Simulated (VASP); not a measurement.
All values below come from PBE GGA, VASP's PBE PAW potentials (set 64) (plane waves; VASP 6.6.1).

A VASP calculation is set up with these files.

**KPOINTS**
```
Automatic
0
gamma
  14 14 14
```

INCAR:
```
! general
SYSTEM     = TiCo
PREC       = Accurate
ENCUT      = 400
LREAL      = .FALSE.
LASPH      = .TRUE.   ! aspherical one-centre terms

! electronic loop
EDIFF      = 1E-7
NELM       = 100   ! most electronic steps
ALGO       = Normal
LMAXMIX    = 4   ! l cut-off of mixed one-centre charges

! smearing
ISMEAR     = -5   ! tetrahedra, Bloechl

! functional
GGA        = PE   ! PBE
GGA_COMPAT = .FALSE.

! spin
ISPIN      = 2

! output
LWAVE      = .FALSE.
LCHARG     = .TRUE.
LORBIT     = 10
```

POSCAR:
```
TiCo
2.9804130
  1.0000000332   0.0000000000   0.0000000000
  0.0000000000   1.0000000332   0.0000000000
  0.0000000000   0.0000000000   1.0000000332
Ti Co
1 1
Cart
  0.0000000000   0.0000000000   0.0000000000
  0.5000000166   0.5000000166   0.5000000166
```

POTCAR, in this order: Ti_sv Co (PBE.64 set). Program: vasp_std. The INCAR's line for the spin-polarised start is left out here.

The resulting files:

File OSZICAR:
```
       N       E                     dE             d eps       ncg     rms          rms(c)
DAV:   1     0.133277691089E+03    0.13328E+03   -0.91873E+03  7208   0.152E+03
DAV:   2    -0.105411214101E+02   -0.14382E+03   -0.14106E+03  7557   0.358E+02
DAV:   3    -0.177514157157E+02   -0.72103E+01   -0.71553E+01 10528   0.897E+01
DAV:   4    -0.179372038065E+02   -0.18579E+00   -0.18585E+00  8912   0.121E+01
DAV:   5    -0.179436473774E+02   -0.64436E-02   -0.64554E-02 10025   0.204E+00    0.134E+01
DAV:   6    -0.163765141442E+02    0.15671E+01   -0.14988E+01  8724   0.569E+01    0.891E+00
DAV:   7    -0.177133412250E+02   -0.13368E+01   -0.21420E+01 10269   0.486E+01    0.193E+01
DAV:   8    -0.156296431948E+02    0.20837E+01   -0.11309E+01 10818   0.338E+01    0.161E+00
DAV:   9    -0.156587796253E+02   -0.29136E-01   -0.24591E-01 10385   0.514E+00    0.251E+00
DAV:  10    -0.156635866926E+02   -0.48071E-02   -0.63823E-02  9053   0.296E+00    0.169E+00
DAV:  11    -0.156666624959E+02   -0.30758E-02   -0.90553E-02 10427   0.350E+00    0.765E-01
DAV:  12    -0.156679087284E+02   -0.12462E-02   -0.67121E-03  9966   0.728E-01    0.530E-01
DAV:  13    -0.156658588518E+02    0.20499E-02   -0.36525E-03 10155   0.549E-01    0.287E-01
DAV:  14    -0.156655931687E+02    0.26568E-03   -0.88244E-04 10573   0.338E-01    0.138E-01
DAV:  15    -0.156653973579E+02    0.19581E-03   -0.47304E-04 10807   0.235E-01    0.296E-02
DAV:  16    -0.156654201685E+02   -0.22811E-04   -0.39842E-05 10565   0.639E-02    0.115E-02
DAV:  17    -0.156654205193E+02   -0.35089E-06   -0.31723E-06 10689   0.185E-02    0.538E-03
DAV:  18    -0.156654199494E+02    0.56993E-06   -0.20719E-07  5611   0.558E-03    0.493E-03
DAV:  19    -0.156654231203E+02   -0.31709E-05   -0.27786E-07  5314   0.680E-03    0.124E-03
DAV:  20    -0.156654243050E+02   -0.11847E-05   -0.10688E-07  4629   0.270E-03    0.357E-04
DAV:  21    -0.156654240747E+02    0.23031E-06   -0.16261E-08  3670   0.169E-03    0.259E-04
DAV:  22    -0.156654241831E+02   -0.10841E-06   -0.43804E-09  3663   0.719E-04    0.153E-04
DAV:  23    -0.156654242410E+02   -0.57896E-07   -0.15512E-09  3621   0.361E-04
   1 F= -.15665424E+02 E0= -.15665424E+02  d E =0.000000E+00  mag=     0.8873
```

File OUTCAR:
```
------------------------ aborting loop because EDIFF is reached ----------------------------------------
  FORCE on cell =-STRESS in cart. coord.  units (eV):
  Direction    XX          YY          ZZ          XY          YZ          ZX
  --------------------------------------------------------------------------------------
  Total       -0.0272383     -0.0272383     -0.0272383      0.0000000      0.0000000     -0.0000000
  in kB       -1.6483954     -1.6483954     -1.6483954      0.0000000      0.0000000     -0.0000000
  external PRESSURE =      -1.6483954 kB  Pullay stress =       0.0000000 kB
  volume of cell :       26.47
      direct lattice vectors                 reciprocal lattice vectors
     2.980413099  0.000000000  0.000000000     0.335523958  0.000000000  0.000000000
     0.000000000  2.980413099  0.000000000     0.000000000  0.335523958  0.000000000
     0.000000000  0.000000000  2.980413099     0.000000000  0.000000000  0.335523958
 POSITION                                       TOTAL-FORCE (eV/Angst)
 -----------------------------------------------------------------------------------
      0.00000      0.00000      0.00000         0.000000      0.000000      0.000000
      1.49021      1.49021      1.49021         0.000000      0.000000      0.000000
 -----------------------------------------------------------------------------------
    total drift:                               -0.000000      0.000000      0.000000
  FREE ENERGIE OF THE ION-ELECTRON SYSTEM (eV)
  ---------------------------------------------------
  free  energy   TOTEN  =       -15.6654242410 eV

  energy  without entropy=      -15.6654242410  energy(sigma->0) =      -15.66542424

 total charge

# of ion       s       p       d       tot
------------------------------------------
    1        2.246   6.183   1.861  10.290
    2        0.530   0.467   7.297   8.293
--------------------------------------------------
tot          2.776   6.651   9.158  18.584

 magnetization (x)

# of ion       s       p       d       tot
------------------------------------------
    1       -0.002  -0.013  -0.016  -0.031
    2        0.029  -0.004   0.943   0.968
--------------------------------------------------
tot          0.027  -0.017   0.927   0.937
```
(Selected blocks of OUTCAR.)

File OUTCAR:
```
 val. band max:       10.0945580511   @ k =   0.5000   0.4286   0.0714

 cond. band min:       9.9413503914   @ k =   0.3571   0.1429   0.0000


 Fermi energy:        10.0031932495

 spin component 1

 k-point     1 :       0.0000    0.0000    0.0000
  band No.  band energies     occupation
      1     -47.1317      1.00000
      2     -23.2330      1.00000
      3     -23.2330      1.00000
      4     -23.2330      1.00000
      5       2.3149      1.00000
      6       5.7853      1.00000
      7       5.7853      1.00000
      8       8.1032      1.00000
      9       8.1032      1.00000
     10       8.1032      1.00000
     11      10.4769      0.00000
     12      10.4769      0.00000
     13      12.6819      0.00000
     14      12.6819      0.00000
     15      12.6819      0.00000

 k-point     2 :       0.0714    0.0000    0.0000
  band No.  band energies     occupation
      1     -47.1302      1.00000
      2     -23.2483      1.00000
      3     -23.2319      1.00000
      4     -23.2319      1.00000
      5       2.4161      1.00000
      6       5.8250      1.00000
      7       5.8305      1.00000
      8       8.0953      1.00000
      9       8.0953      1.00000
     10       8.1191      1.00000
     11      10.4334      0.00000
     12      10.4950      0.00000
     13      12.5439      0.00000
     14      12.5439      0.00000
     15      12.6619      0.00000

 k-point     3 :       0.1429    0.0000    0.0000
  band No.  band energies     occupation
      1     -47.1260      1.00000
      2     -23.2911      1.00000
      3     -23.2288      1.00000
      4     -23.2288      1.00000
      5       2.7147      1.00000
      6       5.9410      1.00000
      7       5.9557      1.00000
      8       8.0745      1.00000
      9       8.0745      1.00000
     10       8.1644      1.00000
     11      10.3063      0.00000
     12      10.5340      0.00000
     13      12.1930      0.00000
...
```

The run has a spin-polarised start. For a metal the tetrahedron method with Blöchl corrections gives inexact stress and forces.

The structure comes from a computed database's TiCo entry (Pm-3m); how it stands against other phases isn't given here. It was relaxed first.
